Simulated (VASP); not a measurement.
```
PbZrO3
1.0
    4.18769     0.00000     0.00000
    0.00000     4.18769     0.00000
    0.00000     0.00000     4.18769
Zr Pb O
1 1 3
Direct
  0.00000   0.00000   0.00000
  0.50000   0.50000   0.50000
  0.50000   0.00000   0.00000
  0.00000   0.50000   0.00000
  0.00000   0.00000   0.50000
```

Computed with PBE GGA, VASP's PBE PAW potentials (set 64) (plane waves; VASP). Run with 500 eV cut-off, Gaussian smearing of 0.050 eV, potentials Zr_sv Pb_d O.

Unless said otherwise, spin-orbit coupling is left out, though it shifts the bands of the heavy elements here.

Question: Give the energies of bands 13 to 25 at the high-symmetry points, in eV from the valence-band maximum.

Answer: 
```csv
band,Γ,X,M,R
13,-6.29,-7.00,-7.28,-6.02
14,-2.46,-3.78,-3.81,-4.38
15,-2.46,-2.42,-3.61,-4.38
16,-2.46,-2.42,-2.30,-4.38
17,-0.97,-1.53,-2.30,-3.80
18,-0.97,-1.53,-1.99,-3.80
19,-0.97,-1.20,-1.99,-3.49
20,-0.45,-0.48,-1.64,-0.02
21,-0.45,-0.48,-0.84,-0.02
22,-0.45,-0.11,0.00,-0.02
23,3.66,2.33,4.25,5.52
24,3.66,3.70,4.33,5.52
25,3.66,4.97,4.33,5.52
```

The gap is indirect, 2.32 eV, from the valence maximum at M to the conduction minimum at X.

The structure comes from a computed database's ZrPbO3 entry (Pm-3m); how it stands against other phases isn't given here. It was relaxed first.
